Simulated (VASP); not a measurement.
All values below come from PBEsol GGA, VASP's PBE PAW potentials (set 64) (plane waves; VASP).

A VASP calculation is set up with these files.

File POSCAR:
```
Sc
1
    1.4762296263    -2.5569046109     0.0000000000
    1.4762296263     2.5569046109     0.0000000000
    0.0000000000     0.0000000000     4.5443176460
Sc
2
Direct
  0.3333330000   0.6666670000   0.2500000000
  0.6666670000   0.3333330000   0.7500000000
```

### KPOINTS
```
Regular mesh
0
gamma
 14 14 8
0 0 0
```

INCAR:
```
# general
SYSTEM   =  Sc
PREC     =  Accurate
ENCUT    =  500
LREAL    =  .FALSE.   # projection in real space or not
LASPH    =  .TRUE.

# electronic loop
EDIFF    =  1E-6   # SCF stop (eV)
NELM     =  100
ALGO     =  Normal
LMAXMIX  =  4   # l cut-off of mixed one-centre charges

# smearing
ISMEAR   =  1
SIGMA    =  0.1

# functional
GGA      =  PS   # PBEsol

# ions
IBRION   =  2   # conjugate gradients
NSW      =  40   # most ionic steps
ISIF     =  3
EDIFFG   =  -0.02   # ionic stop
PSTRESS  =  450

# output
LWAVE    =  .FALSE.
LCHARG   =  .FALSE.
```

POTCAR, in this order: Sc_sv (PBE.64 set). Program: vasp_std.

Energy and stress use the plane-wave basis of the starting cell.

### Question
Predict the energy per atom (σ→0), volume per atom, band gap (on the k-mesh).

### Answer

The energy per atom (σ→0) comes out as -5.733 eV/atom and the band gap (on the k-mesh) is none (metal, semimetal or under 0.01 eV). The volume per atom is 15.52 Å³/atom.

OSZICAR:
```
...
   9 F= -.27493812E+01 E0= -.27495136E+01  d E =0.135709E-03
       N       E                     dE             d eps       ncg     rms          rms(c)
DAV:   1    -0.114677451630E+02    0.29327E-01   -0.78959E-02  3600   0.466E+00    0.460E-01
DAV:   2    -0.114655384231E+02    0.22067E-02   -0.57768E-03  4041   0.121E+00    0.120E-01
DAV:   3    -0.114652604941E+02    0.27793E-03   -0.12669E-03  4552   0.497E-01    0.672E-02
DAV:   4    -0.114652625632E+02   -0.20691E-05   -0.32632E-05  4742   0.828E-02    0.996E-03
DAV:   5    -0.114652617422E+02    0.82093E-06   -0.95206E-06  4944   0.447E-02
  10 F= -.27496041E+01 E0= -.27497470E+01  d E =-.871736E-04
```

The crystal is Sc held in the hcp structure. This run relaxes it under an external pressure of 45 GPa, where hcp is no longer the stable phase of real Sc. The F and E0 in OSZICAR include the pV term; the energy per atom above doesn't. Symmetry was kept, so distortions that lower it aren't found.
